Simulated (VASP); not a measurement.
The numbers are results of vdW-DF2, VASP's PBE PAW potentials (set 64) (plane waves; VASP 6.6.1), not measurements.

A VASP calculation is set up with these files.

**POSCAR**
```
ZrS2
12.0572230
  0.1567489920  -0.2714972201   0.0000000000
  0.1567489920   0.2714972201   0.0000000000
  0.0000000000   0.0000000000   0.4999999827
Zr S
1 2
Cart
  0.0000000000   0.0000000000   0.0000000000
  0.1567489920   0.0904992544   0.1203038464
  0.1567489920  -0.0904992544   0.3796961362
```

**KPOINTS**
```
Regular mesh
0
Gamma
  8 8 4
0 0 0
```

### INCAR
```
SYSTEM = ZrS2
PREC = Accurate
ENCUT = 520
EDIFF = 1E-7
NELM = 100
ALGO = Normal
LREAL = .FALSE.
LASPH = .TRUE.
ISMEAR = -5
GGA = ML
ZAB_VDW = -1.8867
LUSE_VDW = .TRUE.
AGGAC = 0.0
LMAXMIX = 4
LWAVE = .FALSE.
LCHARG = .TRUE.
LORBIT = 11
NEDOS = 601
ISIF = 2
LEFG = .TRUE.
```

POTCAR, in this order: Zr_sv S (PBE.64 set). Program: vasp_std.

The run wrote:

OUTCAR:
```
 ion  position               nearest neighbor table
   1  0.000  0.000  0.000-   2 2.62   3 2.62   3 2.62   2 2.62   3 2.62   2 2.62
   2  0.333  0.667  0.241-   1 2.62   1 2.62   1 2.62
   3  0.667  0.333  0.759-   1 2.62   1 2.62   1 2.62
  LATTYP: Found a hexagonal cell.
 ALAT       =     3.7799151233
 C/A-ratio  =     1.5949065242
 Subroutine PRICEL returns:
 Original cell was already a primitive cell.
 Subroutine GETGRP returns: Found 12 space group operations
The static configuration has the point symmetry D_3d.
The dynamic configuration has the point symmetry D_3d.
 Subroutine INISYM returns: Found 12 space group operations
 Subroutine IBZKPT returns following result:
 Found     35 irreducible k-points:

 Following reciprocal coordinates:
            Coordinates               Weight
  0.000000  0.000000  0.000000      1.000000
  0.125000 -0.000000  0.000000      6.000000
  0.250000 -0.000000  0.000000      6.000000
  0.375000 -0.000000  0.000000      6.000000
  0.500000 -0.000000  0.000000      3.000000
  0.125000  0.125000  0.000000      6.000000
  0.250000  0.125000  0.000000     12.000000
...
```

File OSZICAR:
```
       N       E                     dE             d eps       ncg     rms          rms(c)
DAV:   1     0.184551425797E+03    0.18455E+03   -0.12081E+04  1120   0.137E+03
DAV:   2    -0.730833091340E+01   -0.19186E+03   -0.19006E+03  1464   0.309E+02
DAV:   3    -0.177447057190E+02   -0.10436E+02   -0.10425E+02  2048   0.698E+01
DAV:   4    -0.179098212449E+02   -0.16512E+00   -0.16508E+00  1592   0.838E+00
DAV:   5    -0.179154093320E+02   -0.55881E-02   -0.55879E-02  1856   0.113E+00    0.138E+01
DAV:   6    -0.148779497148E+02    0.30375E+01   -0.14060E+01  1296   0.190E+01    0.743E+00
DAV:   7    -0.148823062114E+02   -0.43565E-02   -0.68196E-01  1736   0.520E+00    0.420E+00
DAV:   8    -0.148972260529E+02   -0.14920E-01   -0.12400E-01  1528   0.255E+00    0.677E-01
DAV:   9    -0.148998776858E+02   -0.26516E-02   -0.17625E-02  1640   0.855E-01    0.536E-01
DAV:  10    -0.149004271774E+02   -0.54949E-03   -0.16185E-03  1672   0.315E-01    0.211E-01
DAV:  11    -0.149005479482E+02   -0.12077E-03   -0.34317E-04  1392   0.145E-01    0.737E-02
DAV:  12    -0.149005902245E+02   -0.42276E-04   -0.84174E-05  1608   0.836E-02    0.314E-02
DAV:  13    -0.149005910685E+02   -0.84400E-06   -0.29585E-06  1536   0.145E-02    0.929E-03
DAV:  14    -0.149005913114E+02   -0.24292E-06   -0.15754E-06  1648   0.931E-03    0.465E-03
DAV:  15    -0.149005913341E+02   -0.22703E-07   -0.65050E-08  1080   0.224E-03
   1 F= -.14900591E+02 E0= -.14900591E+02  d E =0.000000E+00
```

**OUTCAR**
```
------------------------ aborting loop because EDIFF is reached ----------------------------------------
  FORCE on cell =-STRESS in cart. coord.  units (eV):
  Direction    XX          YY          ZZ          XY          YZ          ZX
  --------------------------------------------------------------------------------------
  Total       -0.0407085     -0.0407085      0.0355981      0.0000000      0.0000000      0.0000000
  in kB       -0.8743476     -0.8743476      0.7645844      0.0000000      0.0000000      0.0000000
  external PRESSURE =      -0.3280370 kB  Pullay stress =       0.0000000 kB
  volume of cell :       74.60
      direct lattice vectors                 reciprocal lattice vectors
     1.889957551 -3.273502527  0.000000000     0.264556206 -0.152741596  0.000000000
     1.889957551  3.273502527  0.000000000     0.264556206  0.152741596  0.000000000
     0.000000000  0.000000000  6.028611291     0.000000000  0.000000000  0.165875680
 POSITION                                       TOTAL-FORCE (eV/Angst)
 -----------------------------------------------------------------------------------
      0.00000      0.00000      0.00000         0.000000      0.000000      0.000000
      1.88996      1.09117      1.45053        -0.000000      0.000000      0.006000
      1.88996     -1.09117      4.57808        -0.000000     -0.000000     -0.006000
 -----------------------------------------------------------------------------------
    total drift:                               -0.000000      0.000000      0.000000
  FREE ENERGIE OF THE ION-ELECTRON SYSTEM (eV)
  ---------------------------------------------------
  free  energy   TOTEN  =       -14.9005913341 eV

  energy  without entropy=      -14.9005913341  energy(sigma->0) =      -14.90059133

 total charge

# of ion       s       p       d       tot
------------------------------------------
    1        2.162   6.003   1.368   9.533
    2        1.358   2.435   0.000   3.792
    3        1.358   2.435   0.000   3.792
--------------------------------------------------
tot          4.877  10.872   1.368  17.118

 Electric field gradients after diagonalization (V/A^2)
 (convention: |V_zz| > |V_xx| > |V_yy|)
----------------------------------------------------------------------
 ion       V_xx      V_yy      V_zz     asymmetry (V_yy - V_xx)/ V_zz
----------------------------------------------------------------------
   1       0.744     0.744    -1.488       0.000
   2       2.165     2.164    -4.329       0.000
   3       2.165     2.164    -4.329       0.000
```
(Selected blocks of OUTCAR.)

The compound is ZrS2 in the 1T layered structure. It was relaxed first, which changed the volume by +10 %.
